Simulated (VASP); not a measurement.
Wanted: the native input for a VASP 6.6.1 run.

```
Task                   : work function
Functional             : LDA
Potentials or basis    : VASP PAW LDA potentials, release 64 (Rh_pv, Al)
Cutoff                 : 520 eV
k mesh                 : 13 × 9 × 1
Occupations            : methfessel-paxton, width 0.1 eV
Spin                   : no spin polarisation
Dipole correction      : yes
Further INCAR settings : ALGO = Normal; EDIFF = 1e-07
```

The structure of AlRh lies in POSCAR:

```
AlRh                                    
1.0
    2.9506300000      0.0000000000      0.0000000000
    0.0000000000      4.1728209200      0.0000000000
    0.0000000000      0.0000000000     24.4320719900
  Rh              Al            
     6     6
Direct
     0.0000000000000000    0.0000000000000000    0.2904076416242292
     0.0000000000000000    0.5000000000000000    0.3736110761962414
     0.0000000000000000    0.0000000000000000    0.4575626158476255
     0.0000000000000000    0.5000000000000000    0.5424373841523745
     0.0000000000000000    0.0000000000000000    0.6263848438037550
     0.0000000000000000    0.5000000000000000    0.7095923583757708
     0.5000000000000000    0.5000000000000000    0.2825374246308007
     0.5000000000000000    0.0000000000000000    0.3708811120550867
     0.5000000000000000    0.5000000000000000    0.4570893792320668
     0.5000000000000000    0.0000000000000000    0.5429106207679332
     0.5000000000000000    0.5000000000000000    0.6291148079449096
     0.5000000000000000    0.0000000000000000    0.7174625753691993
```

The cell was built by a generator and needn't be a form met in nature.

These files were run (other wordings do the same):

INCAR

```
SYSTEM = AlRh
PREC     = Accurate       ! precision mode
ENCUT    = 520            ! plane-wave cutoff, eV
EDIFF    = 1E-7           ! SCF threshold, eV
ISMEAR   = 1              ! smearing method
SIGMA    = 0.1            ! smearing width, eV
LREAL    = .False.        ! projectors in reciprocal space
LASPH    = .True.         ! aspherical terms in the spheres
NELM     = 60             ! most SCF steps
ALGO     = Normal         ! electronic algorithm
ISIF     = 2              ! what is computed and relaxed
LWAVE    = .False.        ! write WAVECAR
LCHARG   = .True.         ! write CHGCAR
LDIPOL   = .True.       
IDIPOL   = 3            
DIPOL    = 0.5 0.5 0.500
LVHAR    = .True.       
LVACPOTAV= .True.       
KPAR     = 4
```

KPOINTS

```
Automatic mesh
0
Gamma
  13 9 1
  0 0 0
```

Potentials or basis: VASP PAW LDA potentials, release 64 (Rh_pv, Al).

Launch:

```console
$ cat potpaw_LDA.64/Rh_pv/POTCAR potpaw_LDA.64/Al/POTCAR > POTCAR
$ mpirun -np 4 vasp_std > vasp.out
```

It gave:

```yaml
Largest_force: 0.009 eV/Å
Band_gap_on_the_k_mesh: none (metal or under the smearing width)
Work_function_of_the_upper_face: 5.16 eV
Work_function_of_the_lower_face: 5.14 eV
```

Run time: 3 min on 4 MPI ranks on Intel(R) Xeon(R) 6975P-C (Granite Rapids), with other jobs on the host, peak memory 0.62 GiB a rank.
